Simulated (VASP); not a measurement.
Data:

```xyz
4
Lattice="3.4366 0.0000 0.0000 -1.7183 2.9761 0.0000 0.0000 0.0000 9.3754" Properties=species:S:1:pos:R:3 pbc="T T T"
Nb     0.0000     1.9841     0.3519
Nb     1.7183     0.9920     5.0396
Te     0.0000     1.9841     3.1638
Te     1.7183     0.9920     7.8515
```

Calculation: r2SCAN meta-GGA, VASP's PBE PAW potentials (set 64) (plane waves; VASP 6.6.1). Run with 400 eV cut-off, 11×11×4 Γ-centred mesh, tetrahedra with Blöchl corrections, potentials Nb_sv Te.

Unless said otherwise, spin-orbit coupling is left out, though it shifts the bands of the heavy elements here.

### Question
Tabulate the total density of states (states/eV per cell) up to just above the Fermi level against energy (eV; zero at the valence-band maximum or, without a gap, the Fermi level).

### Answer

```
E (eV) | DOS (states/eV)
    -9.99 |  0.00
    -9.47 |  0.00
    -8.84 |  0.00
    -8.32 |  0.00
    -7.69 |  0.00
    -7.17 |  0.00
    -6.65 |  0.00
    -6.03 | #### 1.05
    -5.50 | ########## 2.80
    -4.98 | ########## 2.94
    -4.36 | ##### 1.41
    -3.84 | ############ 3.35
    -3.32 | ####### 2.00
    -2.69 | ###### 1.66
    -2.17 | ######## 2.31
    -1.54 | ######## 2.38
    -1.02 | ############################## 8.51
    -0.50 | ### 0.96
     0.12 | ################# 4.75
```
Within 2 eV below the Fermi level the largest weight inside VASP's projection spheres is Nb d, then Te p.

The structure was generated: NbTe was put into the wurtzite type (P6_3mc), which need not be its known phase, and run without spin polarisation. It was relaxed first, which changed the volume by -43 %.
